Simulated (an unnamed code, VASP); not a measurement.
# Ti2CClO (Ti2CCl2 MXene under Ti2CO2 MXene, AA'): VASP beside the unnamed code, part 2 of 2

Aim: how closely do two programs agree when they are given the same cell, functional and k mesh? The structure shown is the end of the unnamed-code relaxation below.

VASP 6.6.1 and the unnamed code.

So far: Starting point; the unnamed code: relaxation, PBEsol with D3(BJ).

### Step 3. VASP: single point, PBEsol with D3(BJ)

Level of this step: PBEsol with D3(BJ), no spin polarisation; plane waves and PAW (Cl, Ti_sv, C, O) (VASP).

The same cell, functional, mesh and smearing now go to VASP, with its own data sets.

Lines of VASP's logs that name or quote its potential files are left out.

INCAR

```
SYSTEM = Ti2CClO
PREC = Accurate
ENCUT = 520
EDIFF = 1E-06
NELM = 120
ISMEAR = -1
SIGMA = 0.05
LREAL = .FALSE.
ALGO = Normal
GGA = PS
IVDW = 12
NBANDS = 51
LASPH = .TRUE.
LORBIT = 11
LWAVE = .FALSE.
LCHARG = .FALSE.
ISIF = 2
LDIPOL = .TRUE.
IDIPOL = 3
DIPOL = 0.5 0.5 0.316
LVHAR = .TRUE.
GGA_COMPAT = .FALSE.
NELMDL = -8
KPAR = 2
```

POSCAR

```
Ti2CClO
1.0
    3.0587488850      0.0000000000      0.0000000000
   -1.5293744425      2.6489542382      0.0000000000
    0.0000000000      0.0000000000     50.7293444568
Cl Ti C O
2 4 2 2
Direct
    0.3333333333      0.6666666667      0.1859753809
    0.6666666666      0.3333333334      0.2961326343
    0.6666666666      0.3333333334      0.2192455552
    0.3333333333      0.6666666667      0.2633485737
    0.6666666666      0.3333333334      0.3655484441
    1.0000000000      0.0000000000      0.4159684043
    1.0000000000      0.0000000000      0.2412327933
    0.3333333333      0.6666666667      0.3906222819
    1.0000000000      0.0000000000      0.3480385817
    0.6666666666      0.3333333334      0.4331976533
```

KPOINTS

```
Automatic mesh
0
Gamma
12 12 1
0 0 0
```

PAW data sets: Cl, Ti_sv, C and O (PBE family, release 64).

The run is started by

```
$ mpirun -np 2 vasp_std
```

Numbers of over 12 decimals in the logs are rounded to 6 here.

The program printed:

```text
[banner, memory and clock lines left out]
running    2 mpi-ranks, on    1 nodes
 distrk:  each k-point on    1 cores,    2 groups
 distr:  one band on    1 cores,    1 groups

 POSCAR found type information on POSCAR ClTiC O
 POSCAR found :  4 types and      10 ions
|                                                                             |
|               ----> ADVICE to this user running VASP <----                  |
|                                                                             |
|     You enforced a specific xc type in the INCAR file but a different       |
|     [... a line on the potential file left out ...]
|     I HOPE YOU KNOW WHAT YOU ARE DOING!                                     |
|                                                                             |

 LDA part: xc-table for (Slater+PW92), standard interpolation
|                                                                             |
|           W    W    AA    RRRRR   N    N  II  N    N   GGGG   !!!           |
|           W    W   A  A   R    R  NN   N  II  NN   N  G    G  !!!           |
|           W    W  A    A  R    R  N N  N  II  N N  N  G       !!!           |
|           W WW W  AAAAAA  RRRRR   N  N N  II  N  N N  G  GGG   !            |
|           WW  WW  A    A  R   R   N   NN  II  N   NN  G    G                |
|           W    W  A    A  R    R  N    N  II  N    N   GGGG   !!!           |
|                                                                             |
|     One of the lattice vectors is very long (>50 A), but AMIN is rather     |
|     large. This can spoil convergence since charge sloshing might occur     |
|     along the long lattice vector. If problems with convergence are         |
|     observed, try to decrease AMIN to a smaller value (e.g. 0.01).          |
|     Note: This warning only applies if the self-consistency cycle is        |
|     used.                                                                   |
|                                                                             |

 POSCAR, INCAR and KPOINTS ok, starting setup
 FFT: planning ... GRIDC
 FFT: planning ... GRID_SOFT
 FFT: planning ... GRID
 WAVECAR not read
 entering main loop
       N       E                     dE             d eps       ncg     rms          rms(c)
DAV:   1     0.102167717176E+04    0.10217E+04   -0.40859E+04  2282   0.147E+03
DAV:   2     0.669550844239E+02   -0.95472E+03   -0.92796E+03  2241   0.440E+02
DAV:   3    -0.905106117524E+02   -0.15747E+03   -0.15405E+03  2859   0.171E+02
DAV:   4    -0.105974772000E+03   -0.15464E+02   -0.15410E+02  2916   0.484E+01
DAV:   5    -0.107442818920E+03   -0.14680E+01   -0.14677E+01  3092   0.132E+01
DAV:   6    -0.107493241536E+03   -0.50423E-01   -0.50421E-01  2980   0.277E+00
DAV:   7    -0.107495472645E+03   -0.22311E-02   -0.22311E-02  3012   0.466E-01
DAV:   8    -0.107495515618E+03   -0.42972E-04   -0.42972E-04  2948   0.814E-02    0.384E+01
DAV:   9    -0.858858698228E+02    0.21610E+02   -0.15894E+02  2651   0.765E+01    0.149E+01
DAV:  10    -0.877220186421E+02   -0.18361E+01   -0.51183E+01  2756   0.373E+01    0.106E+01
DAV:  11    -0.179926388443E+03   -0.92204E+02   -0.75463E+02  3251   0.476E+01    0.600E+01
DAV:  12    -0.838213742562E+02    0.96105E+02   -0.10060E+02  2610   0.399E+01    0.114E+01
DAV:  13    -0.857597934742E+02   -0.19384E+01   -0.63432E+01  2563   0.281E+01    0.764E+00
DAV:  14    -0.848616652206E+02    0.89813E+00   -0.81639E+00  2670   0.130E+01    0.423E+00
[...]
DAV:  30    -0.845563682214E+02   -0.41611E-04   -0.23050E-06  1820   0.148E-02    0.438E-03
DAV:  31    -0.845564176942E+02   -0.49473E-04   -0.37424E-06  2044   0.150E-02    0.230E-03
DAV:  32    -0.845564270450E+02   -0.93508E-05   -0.21688E-06  1740   0.751E-03    0.436E-03
DAV:  33    -0.845564316083E+02   -0.45632E-05   -0.30701E-07  1332   0.465E-03    0.295E-03
DAV:  34    -0.845564334382E+02   -0.18299E-05   -0.27409E-07  1180   0.300E-03    0.189E-03
DAV:  35    -0.845564345408E+02   -0.11026E-05   -0.12141E-07  1164   0.212E-03    0.137E-03
DAV:  36    -0.845564365283E+02   -0.19875E-05   -0.87149E-08  1180   0.152E-03    0.900E-04
DAV:  37    -0.845564374865E+02   -0.95818E-06   -0.65944E-08  1164   0.193E-03
   1 F= -.87236866E+02 E0= -.87224656E+02  d E =-.244199E-01
```

OUTCAR, selected parts (step 3):

```text
ion  position               nearest neighbor table
   1  0.333  0.667  0.186-   3 2.44   3 2.44   3 2.44
   2  0.667  0.333  0.296-   4 2.43   4 2.43   4 2.43
   3  0.667  0.333  0.219-   7 2.09   7 2.09   7 2.09   1 2.44   1 2.44   1 2.44   4 2.85   4 2.85
                             4 2.85
   4  0.333  0.667  0.263-   7 2.09   7 2.09   7 2.09   2 2.43   2 2.43   2 2.43   3 2.85   3 2.85
                             3 2.85
   5  0.667  0.333  0.366-   9 1.98   9 1.98   9 1.98   8 2.18   8 2.18   8 2.18
   6  0.000  0.000  0.416-  10 1.97  10 1.97  10 1.97   8 2.18   8 2.18   8 2.18
   7  0.000  0.000  0.241-   3 2.09   3 2.09   3 2.09   4 2.09   4 2.09   4 2.09
   8  0.333  0.667  0.391-   5 2.18   5 2.18   5 2.18   6 2.18   6 2.18   6 2.18
   9  0.000  0.000  0.348-   5 1.98   5 1.98   5 1.98
  10  0.667  0.333  0.433-   6 1.97   6 1.97   6 1.97

  LATTYP: Found a hexagonal cell.
 ALAT       =     3.0587488850
 C/A-ratio  =    16.5849981035

 Subroutine GETGRP returns: Found  6 space group operations
 (whereof  6 operations were pure point group operations)

The static configuration has the point symmetry C_3v.

 Found     19 irreducible k-points:

   k-points           NKPTS =     19   k-points in BZ     NKDIM =     19   number of bands    NBANDS=     51

   dimension x,y,z NGX =    24 NGY =   24 NGZ =  378
   dimension x,y,z NGXF=    48 NGYF=   48 NGZF=  756

   ENCUT  =  520.0 eV  38.22 Ry    6.18 a.u.   5.69  5.69 94.32*2*pi/ulx,y,z

   NELECT =      82.0000    total number of electrons

 k-points in reciprocal lattice and weights: Automatic mesh
   0.00000000  0.00000000  0.00000000       0.007
   0.08333333 -0.00000000  0.00000000       0.042
   0.16666667 -0.00000000  0.00000000       0.042
   0.25000000 -0.00000000  0.00000000       0.042
   0.33333333 -0.00000000  0.00000000       0.042
   0.41666667 -0.00000000  0.00000000       0.042
   0.50000000 -0.00000000  0.00000000       0.021
   0.08333333  0.08333333  0.00000000       0.042
   0.16666667  0.08333333  0.00000000       0.083
[...]
0.33333333  0.25000000  0.00000000       0.083
   0.33333333  0.33333333  0.00000000       0.014

 dipolmoment           0.000000      0.000000      0.053144 electrons x Angstroem

 average (electrostatic) potential at core
       1 -98.2301       2 -98.1821       3 -81.9723       4 -81.9633       5 -82.8093
       6 -82.8090       7 -55.4097       8 -55.1944       9 -77.0567      10 -77.0316

 E-fermi :  -1.0166

 k-point     1 :       0.0000    0.0000    0.0000
  band No.  band energies     occupation
    ...
     39      -1.4130      1.99928
     40      -1.4130      1.99928
     41      -1.0436      1.26421
     42      -1.0436      1.26421
     43      -1.0129      0.96340
     44      -0.7905      0.02151
     45      -0.7905      0.02151
     46       0.1255      0.00000
     47       0.1255      0.00000
     48       0.1777      0.00000
    ...

 k-point     2 :       0.0833   -0.0000    0.0000
  band No.  band energies     occupation
    ...
     37      -3.0159      2.00000
     38      -2.2447      2.00000
     39      -2.1143      2.00000
     40      -1.8919      2.00000
     41      -1.1973      1.94759
     42      -0.8765      0.11448
     43      -0.8436      0.06097
     44      -0.5530      0.00019
     45      -0.3123      0.00000
     46      -0.0124      0.00000
    ...

 k-point     3 :       0.1667   -0.0000    0.0000
  band No.  band energies     occupation
    ...
     37      -3.3616      2.00000
     38      -3.2710      2.00000
     39      -2.4663      2.00000
     40      -2.2150      2.00000
     41      -1.6506      1.99999
     42      -0.6834      0.00255
     43      -0.5321      0.00012
     44      -0.5040      0.00007
     45      -0.0154      0.00000
     46       0.2692      0.00000
    ...

 Edisp (eV)   -2.68043

  Total       0.23978     0.23978     0.13563     0.00000     0.00000    -0.00000
  in kB       0.93466     0.93466     0.52867     0.00000     0.00000    -0.00000
  external pressure =        0.80 kB  Pullay stress =        0.00 kB

  energy-cutoff  :      520.00
  volume of cell :      411.03
      direct lattice vectors                 reciprocal lattice vectors
     3.058748885  0.000000000  0.000000000     0.326931055  0.188753733  0.000000000
    -1.529374442  2.648954238  0.000000000     0.000000000  0.377507465  0.000000000
     0.000000000  0.000000000 50.729344457     0.000000000  0.000000000  0.019712457

 POSITION                                       TOTAL-FORCE (eV/Angst)
 -----------------------------------------------------------------------------------
     -0.00000      1.76597      9.43441        -0.000000      0.000000     -0.014759
      1.52937      0.88298     15.02261        -0.000000      0.000000      0.011111
      1.52937      0.88298     11.12218         0.000000     -0.000000     -0.005050
     -0.00000      1.76597     13.35950         0.000000     -0.000000      0.008769
      1.52937      0.88298     18.54403        -0.000000      0.000000      0.037138
      0.00000      0.00000     21.10180        -0.000000     -0.000000     -0.025629
      0.00000      0.00000     12.23758        -0.000000      0.000000     -0.000933
     -0.00000      1.76597     19.81601         0.000000      0.000000     -0.002324
      0.00000      0.00000     17.65577        -0.000000      0.000000     -0.055982
      1.52937      0.88298     21.97583        -0.000000      0.000000      0.047659
 -----------------------------------------------------------------------------------
    total drift:                                0.000002     -0.000001      0.000457

  FREE ENERGIE OF THE ION-ELECTRON SYSTEM (eV)
  ---------------------------------------------------
  free  energy   TOTEN  =       -87.2368658805 eV

  energy  without entropy=      -87.2124459783  energy(sigma->0) =      -87.22465593

 vacuum level on the upper side and lower side of the slab         4.435         3.248

 total charge
# of ion       s       p       d       tot
------------------------------------------
    1        1.598   3.538   0.000   5.136
    2        1.601   3.532   0.000   5.133
    3        2.198   6.225   2.041  10.465
    4        2.199   6.229   2.039  10.467
    5        2.206   6.265   1.850  10.321
    6        2.206   6.265   1.848  10.319
    7        0.889   1.569   0.000   2.458
    8        0.881   1.521   0.000   2.402
    9        1.572   3.441   0.000   5.012
   10        1.572   3.438   0.000   5.010
--------------------------------------------------
tot         16.920  42.025   7.780  66.724

[... 3 further parts left out ...]
```

This run has no spin polarisation, so a moment on Ti, if there is one, isn't seen.

### Step 4. Differences

Known differences besides the potentials themselves: the unnamed code cuts the interaction across the vacuum, VASP repeats the sheet with a dipole correction (LDIPOL); the unnamed code makes its cores anew for this functional, VASP keeps those of its PBE data sets; the unnamed code takes its cutoff from its data sets, VASP runs at 520 eV. Total energies have different zeros and are not compared.

The largest component of a force difference here is 56 meV/Å. Where the cell holds vacuum, a pressure given here is an average over it and none of the material.

### Step 5. Outcome

```yaml
r_m_s_force_difference_single_point_pbesol_with_d3_bj: 16 meV/Å
```

What this shows: The r.m.s. force difference is 16 meV/Å (single point, PBEsol with D3(BJ)), beyond the 12 meV/Å picked in this series as the mark of a large difference. What causes the difference of the single point, PBEsol with D3(BJ) pair stays open here. How closely two codes agree says nothing of how well the functional describes the real material.

[Lines on the potential files, build, host, timing and source positions are cut from VASP's logs without a mark.]

[Logs are printed without paths, hosts, clocks, repeated set-up lines and the standing remarks that a program may print on its own settings, such as how far it seeks lower states.]

[Hosts, paths, dates, database ids (printed as entryN), source tags and the programs' standing remarks are cut or masked in the printed files.]

[VASP runs that did not converge can be left out without a line of their own.]
